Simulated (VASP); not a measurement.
A run of VASP 6.6.1:

File INCAR:

```
SYSTEM = Si2MoN4
PREC = Accurate ; ENCUT = 520
EDIFF = 1E-6 ; ISMEAR = 0
SIGMA = 0.04 ; LREAL = .FALSE.
LASPH = .TRUE. ; NELM = 120
ALGO = Normal ; ISIF = 2
LWAVE = .FALSE. ; LCHARG = .FALSE.
LDIPOL = .TRUE. ; IDIPOL = 3
DIPOL = 0.5 0.5 0.500 ; GGA = PE
IVDW = 12 ; IBRION = 2
NSW = 90 ; EDIFFG = -0.02
KPAR = 2
```

File KPOINTS:

```
Automatic mesh
0
G
  15 15 1
  0 0 0
```

File POSCAR:

```
Si2MoN4
1.0
    2.9002550600      0.0000000000      0.0000000000
   -1.4501274800      2.5116945000      0.0000000000
    0.0000000000      0.0000000000     28.6361185500
N Si Mo
4 2 1
Direct
    0.3333330000      0.6666670000      0.3777767300
    1.0000000000      0.0000000000      0.4563488300
    1.0000000000      0.0000000000      0.5436511700
    0.3333330000      0.6666670000      0.6222232700
    1.0000000000      0.0000000000      0.3952372000
    1.0000000000      0.0000000000      0.6047628000
    0.6666660000      0.3333340000      0.5000000000
```

Potentials or basis: VASP PAW PBE potentials, release 64 (N, Si, Mo_sv).

Launch:

```sh
$ cat potpaw_PBE.64/N/POTCAR potpaw_PBE.64/Si/POTCAR potpaw_PBE.64/Mo_sv/POTCAR > POTCAR
$ mpirun -np 2 vasp_std > vasp.out
```

Hardware: 2 MPI ranks on Intel(R) Xeon(R) 6975P-C (Granite Rapids) (shared host).

**Question.** Estimate the wall time of this run.

**Answer.** It took 4.3 min on 2 MPI ranks on Intel(R) Xeon(R) 6975P-C (Granite Rapids), with other jobs on the host, peak memory 0.45 GiB a rank. Counts: scf iterations 76, k points 27, ion steps 7.
